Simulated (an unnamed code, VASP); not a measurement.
**HfS2: VASP beside the unnamed code**

One calculation is typed for both programs; each brings its own data sets. How far apart do they land? Of the first pair: The structure shown is the start of the unnamed-code relaxation below; VASP solves that cell, so the two are compared at the walk's first step.

Main program and level: unnamed code; plane waves, with VASP 6.6.1 beside it; PBE with D3(BJ).

**1. Starting point**

Symmetry: P-3m1, No. 164, trigonal system. The conventional cell has a = 3.595 Å, b = 3.595 Å, c = 5.850 Å, α = 90.00°, β = 90.00°, γ = 120.00°. Nearest to S lie 3 Hf at 2.53 Å. Nearest to Hf lie 6 S at 2.53 Å. Farther neighbours and most contacts between anions are not listed.

**2. The unnamed code: relaxation, PBE with D3(BJ)**

The unnamed code runs on its default PAW (the set named soft_2) files.

The two programs are compared at the cell with which this relaxation starts, whose forces are those of its first step.

File input.yaml:

```yaml
crystal:
  lattice:
    - [3.595, 0.0, 0.0]
    - [-1.7975, 3.1133613266, 0.0]
    - [0.0, 0.0, 5.85]
  atoms:
    - { symbol: S, position: [0.3333333333, 0.6666666667, 0.0] }
    - { symbol: Hf, position: [0.0, 0.0, 0.2478632479] }
    - { symbol: S, position: [0.6666666667, 0.3333333333, 0.4957264957] }
kpoints:
  mp_grid: { grid: [8, 8, 4] }
scf:
  occupations: { method: fixed }
  max_iter: 120
hamiltonian:
  xc: pbe
  dispersion: d3bj
output: {}
relax:
  f_tol: 0.01
  max_steps: 40
  cell: { fix: [a, b, angles] }
```

Started as:

```
> dft run input.yaml --threads 4 --pin off --max-ram 8192MiB --backend cpu --events-out ev --progress --plain --runs-dir out
```

Numbers of over 12 decimals in the logs are rounded to 6 here.

The program printed:

```text
Engine: dft, aarch64-unknown-linux-gnu
Pseudopotentials: kind: paw
Pseudopotential: S, paw, valence charge 6, recommended cutoff 420 eV (normal), S.paw
Pseudopotential: Hf, paw, valence charge 26, recommended cutoff 420 eV (normal), Hf.paw
Functional definition: PBE
  parameter kappa = 0.804
  parameter beta = 0.066725
  exchange = pbe_x(kappa = kappa, mu = beta*pi^2/3)
  correlation = pbe_c(beta = beta)
Crystal: 3 atoms, lattice volume = 65.476 Å³
Basis set: ecut = 420 eV, 1279 PW (Γ), exchange–correlation on 50×50×80 points (8 copies of the dense FFT grid, shifted against one another)
Bands: 23, of which v1, the nominal top of the filled ones, is band 19 counted from 1 (18 counted from 0)
Symmetry: 12 space group operations
Space group: P-3m1 (ITA 164), of the structure as read, at distance tolerance 4.0e-5 Å
k-points: 35 of 256
Non-local potential: S, projectors of the file, l = 0: 2, l = 1: 2, l = 2: 2
Non-local potential: Hf, projectors of the file, l = 0: 3, l = 1: 2, l = 2: 2, l = 3: 3
PAW form: soft (Blöchl's): semilocal exchange-correlation on the pseudo side does not see the compensation charge
PAW one-centre angular grid: S, 110 points (default); XC on 64 Gauss nodes
PAW one-centre angular grid: Hf, 590 points (default); XC on 64 Gauss nodes
Initial density: superposition of atomic densities (neutral atoms: chi_scale 0, normalization atom), corrected by the library's trained network
Initial wavefunctions: pseudopotential atomic-orbital guess
Functional: x = pbe(κ = 0.804, μ = 0.219515), c = pbe(β = 0.066725)
SCF iter   1: F=—  HF=-17531.157781 eV  |F-HF|=—  |Δ(HF+E_count)|=         —  Δρ=1.37e-3  dr2=5.22e-4  ethr=1.77e-3  ⟨swp⟩=4.9  Hψ=3043  notcnv=0  defer=68
preconditioner: auto → Resta (q_TF=auto, 2.492 Å⁻¹)  ε∞=5.6  [insulator: Δε(μ)=0.953 eV  Ē_g=11.768 eV  n_scr=22 (ndim 8)  ℏωp=25.1 eV  f_vac=0.059  ε∞_Penn≈5.6]
SCF iter   2: F=—  HF=-17531.157344 eV  |F-HF|=—  |Δ(HF+E_count)|=   4.37e-4  Δρ=8.34e-4  dr2=2.25e-4  ethr=1.37e-6  ⟨swp⟩=2.8  Hψ=1864  notcnv=0  defer=70
SCF iter   3: F=—  HF=-17531.157683 eV  |F-HF|=—  |Δ(HF+E_count)|=   3.39e-4  Δρ=1.93e-4  dr2=7.90e-5  ethr=5.92e-7  ⟨swp⟩=2.0  Hψ=1291  notcnv=0  defer=70
SCF iter   4: F=—  HF=-17531.157749 eV  |F-HF|=—  |Δ(HF+E_count)|=   6.63e-5  Δρ=9.14e-5  dr2=1.59e-5  ethr=2.08e-7  ⟨swp⟩=2.3  Hψ=1007  notcnv=0
SCF iter   5: F=—  HF=-17531.157753 eV  |F-HF|=—  |Δ(HF+E_count)|=   3.96e-6  Δρ=4.24e-5  dr2=1.94e-6  ethr=4.18e-8  ⟨swp⟩=2.4  Hψ=1169  notcnv=0
SCF iter   6: F=—  HF=-17531.157753 eV  |F-HF|=—  |Δ(HF+E_count)|=   1.54e-7  Δρ=1.83e-5  dr2=2.63e-7  ethr=5.11e-9  ⟨swp⟩=2.0  Hψ=1440  notcnv=0
SCF iter   7: F=-17531.157753 eV  HF=-17531.157753 eV  |F-HF|=4.31e-8  |Δ(HF+E_count)|=   2.47e-7  Δρ=8.10e-6  dr2=6.13e-8  ethr=2.63e-10  ⟨swp⟩=4.5  Hψ=2981  notcnv=0
SCF 1 converged in 7 iterations: F = -17531.157753 eV  dr2 = 6.13e-8
  greatest PAW one-centre occupation: 0.999 electrons in one spin orbital (limit 2), on the Hf atom at site 1 (counted from 0), in its partial waves of l = 0
relax step   1: F+E_penalty+E_count = -17531.15775329 eV  Δ(F+E_penalty+E_count) = +0.000e0 eV  max|allowed force component| = 1.746e-1 eV/Å  Δτ_max = 0.0000 Å  P = +0.947 GPa  Ω = 65.476 Å³  fix = [a, b, alpha, beta, gamma]  reactions: a +1.127, b +1.127 GPa  (7 SCF iters, dr2 threshold 1.00e-7 eV, accepted)
[...]
relax step   3: F+E_penalty+E_count = -17531.16133567 eV  Δ(F+E_penalty+E_count) = -3.582e-3 eV  max|allowed force component| = 6.347e-3 eV/Å  Δτ_max = 0.0228 Å  P = +0.292 GPa  Ω = 64.980 Å³  energy of the carried Pulay correction = +7.424e-5 eV  fix = [a, b, alpha, beta, gamma]  reactions: a +0.533, b +0.533 GPa  (9 SCF iters, accepted)
[...]
relax step   4: F+E_penalty+E_count = -17531.16163027 eV  Δ(F+E_penalty+E_count) = -2.946e-4 eV  max|allowed force component| = 6.369e-3 eV/Å  Δτ_max = 0.0069 Å  P = +0.322 GPa  Ω = 64.681 Å³  energy of the carried Pulay correction = +1.191e-4 eV  fix = [a, b, alpha, beta, gamma]  reactions: a +0.521, b +0.521 GPa  (6 SCF iters, dr2 threshold 8.90e-8 eV, accepted)
[...]
relax step   5: F+E_penalty+E_count = -17531.16164797 eV  Δ(F+E_penalty+E_count) = -1.771e-5 eV  max|allowed force component| = 1.146e-3 eV/Å  Δτ_max = 0.0007 Å  P = +0.363 GPa  Ω = 64.626 Å³  energy of the carried Pulay correction = +1.275e-4 eV  fix = [a, b, alpha, beta, gamma]  reactions: a +0.548, b +0.548 GPa  (5 SCF iters, dr2 threshold 1.46e-8 eV, accepted)
[...]
relax step   6: F+E_penalty+E_count = -17531.16153406 eV  Δ(F+E_penalty+E_count) = +1.139e-4 eV  max|allowed force component| = 1.101e-3 eV/Å  Δτ_max = 0.0000 Å  P = +0.362 GPa  Ω = 64.626 Å³  fix = [a, b, alpha, beta, gamma]  reactions: a +0.547, b +0.547 GPa  stress off target by 8.25e-3 GPa on what of the cell is left free  SCF on the basis re-selected at this cell (its energy is not comparable with the rows above)  (6 SCF iters)
basis re-selected at this cell: Δ(F+E_penalty+E_count) = +1.139e-4 eV, ΔP = -0.001 GPa vs the last step (what re-selecting the basis moved, of the pressure what is left beyond the Pulay correction that the steps carried, after the strain that the cell walked since its last selection, with what the two solves' SCF thresholds leave and, on support functions, any second-order correction that the steps lacked; it is no m [...]
SCF converged after 6 iterations
Free energy (F): -17531.161534 eV
Harris-Foulkes:  -17531.161534 eV  (|F-HF|=3.64e-12)
Internal energy: -17531.161534 eV  (E = F + TS)
E sigma→0 (E₀):  -17531.161534 eV
Fermi energy:    9.729492 eV
--- Per-component energies (eV) ---
  E_band       = -187.437256
  E_kinetic    = 635.434178
  E_local      = -8009.608131  (includes V_loc(G=0)·N_el)
  E_nonlocal   = -1186.727316
  E_hartree    = 3700.014023
  E_xc         = -494.526852
  E_vxc        = -441.381065  (∫ρ·V_xc dr)
  E_paw        = -8127.579044  (= ΣΔE_a)
  E_vpaw       = 1414.817102  (= ΣTr[D̂ρ^β])
  E_aug_tail   = 0.000002  (compensation charges beyond the density's cutoff)
  E_ewald      = -4047.140280
  E_disp       = -1.028115  (pairwise vdW)
  E_smearing   = -0.000000  (= −TS)
  E_closure    = 0.000000  (closes the sum)
  Σ components = -17531.161534   (vs F -17531.161534, Δ=0.00e0)
--- Forces (eV/Å), atoms counted from 1 ---
  atom   1  S     -0.00000000    -0.00000000     0.00110065
  atom   2  Hf     0.00000000     0.00000000     0.00000000
  atom   3  S      0.00000000     0.00000000    -0.00110065
  max |Σ_I F_I| component: 0.00e0 eV/Å
--- Stress (GPa, compression-positive) ---
        0.547177       0.000000      -0.000000
        0.000000       0.547177      -0.000000
       -0.000000      -0.000000      -0.008254
  P = ⅓ Tr σ = 0.3620 GPa (3.620 kbar)
--- Relaxed structure (5 steps of the walk, 4 accepted, 1 SCFs on fresh bases) ---
  F+E_penalty+E_count = -17531.16153406 eV   max|allowed force component| = 1.101e-3 eV/Å   (the final SCF, on the basis selected at the relaxed cell)
  cell:  # Å, volume = 64.6257 Å³
    - [3.595000, 0, 0]
    - [-1.797500, 3.113361, 0]
    - [0, 0, 5.774003]
  atoms:
    - { symbol: S, position: [0.333333, 0.666667, -0.00519069] }
    - { symbol: Hf, position: [0, 0, 0.247863] }
    - { symbol: S, position: [0.666667, 0.333333, 0.500917] }
```

Elapsed: 3.8 s, on 4 threads of Arm Neoverse V2, shared host; peak memory 0.4 GiB.

**3. VASP: single point, PBE with D3(BJ), start cell, pair 1**

The same cell, functional and mesh now go to VASP, with its own data sets.

Lines of VASP's logs that name or quote its potential files are left out.

File INCAR:

```
SYSTEM = HfS2
PREC = Accurate
ENCUT = 400
EDIFF = 1E-06
NELM = 120
ISMEAR = 0
SIGMA = 0.01
LREAL = .FALSE.
ALGO = Normal
GGA = PE
IVDW = 12
NBANDS = 17
LASPH = .TRUE.
LORBIT = 11
LWAVE = .FALSE.
LCHARG = .FALSE.
ISIF = 2
GGA_COMPAT = .FALSE.
EFERMI = MIDGAP
```

File POSCAR:

```
HfS2
1.0
    3.5950000000      0.0000000000      0.0000000000
   -1.7975000000      3.1133610000      0.0000000000
    0.0000000000      0.0000000000      5.8500000000
S Hf
2 1
Direct
    0.3333333333      0.6666666667      0.0000000001
    0.6666666667      0.3333333333      0.4957264958
    0.0000000000      0.0000000000      0.2478632479
```

File KPOINTS:

```
Automatic mesh
0
Gamma
8 8 4
0 0 0
```

PAW data sets: S and Hf_pv (PBE family, release 64).

Started as:

```
> mpirun -np 1 vasp_std
```

The program printed:

```text
[banner, memory and clock lines left out]
running    1 mpi-ranks, on    1 nodes
 distrk:  each k-point on    1 cores,    1 groups
 distr:  one band on    1 cores,    1 groups

 POSCAR found type information on POSCAR S Hf
 POSCAR found :  2 types and       3 ions
 LDA part: xc-table for (Slater+PW92), standard interpolation
 POSCAR, INCAR and KPOINTS ok, starting setup
 FFT: planning ... GRIDC
 FFT: planning ... GRID_SOFT
 FFT: planning ... GRID
 WAVECAR not read
 entering main loop
       N       E                     dE             d eps       ncg     rms          rms(c)
DAV:   1     0.801961411989E+02    0.80196E+02   -0.98208E+03  1190   0.951E+02
DAV:   2    -0.203674722653E+02   -0.10056E+03   -0.98650E+02  1538   0.222E+02
DAV:   3    -0.245689984916E+02   -0.42015E+01   -0.41909E+01  1539   0.414E+01
DAV:   4    -0.246175879885E+02   -0.48589E-01   -0.48568E-01  1705   0.517E+00
DAV:   5    -0.246185802857E+02   -0.99230E-03   -0.99217E-03  1600   0.678E-01    0.509E+01
DAV:   6    -0.229685565676E+02    0.16500E+01   -0.46033E+00  1369   0.104E+01    0.376E+01
DAV:   7    -0.229319793743E+02    0.36577E-01   -0.16873E+00  1605   0.755E+00    0.329E+00
DAV:   8    -0.228727975903E+02    0.59182E-01   -0.26519E-01  1445   0.299E+00    0.187E+00
DAV:   9    -0.228694381682E+02    0.33594E-02   -0.28606E-02  1597   0.101E+00    0.709E-01
DAV:  10    -0.228695687084E+02   -0.13054E-03   -0.29730E-03  1513   0.294E-01    0.372E-01
DAV:  11    -0.228696384634E+02   -0.69755E-04   -0.18580E-04  1540   0.908E-02    0.210E-01
DAV:  12    -0.228696292392E+02    0.92242E-05   -0.42704E-05  1475   0.356E-02    0.303E-02
DAV:  13    -0.228696312642E+02   -0.20251E-05   -0.55155E-06  1545   0.139E-02    0.705E-03
DAV:  14    -0.228696314703E+02   -0.20604E-06   -0.54194E-07  1039   0.456E-03
   1 F= -.23881758E+02 E0= -.23881758E+02  d E =0.000000E+00
```

(Continued in part 2 of 2.)

[Lines on the potential files, build, host, timing and source positions are cut from VASP's logs without a mark.]

[Logs are printed without paths, hosts, clocks, repeated set-up lines and the standing remarks that a program may print on its own settings, such as how far it seeks lower states.]

[Hosts, paths, dates, database ids (printed as entryN), source tags and the programs' standing remarks are cut or masked in the printed files.]

[VASP runs that did not converge can be left out without a line of their own.]
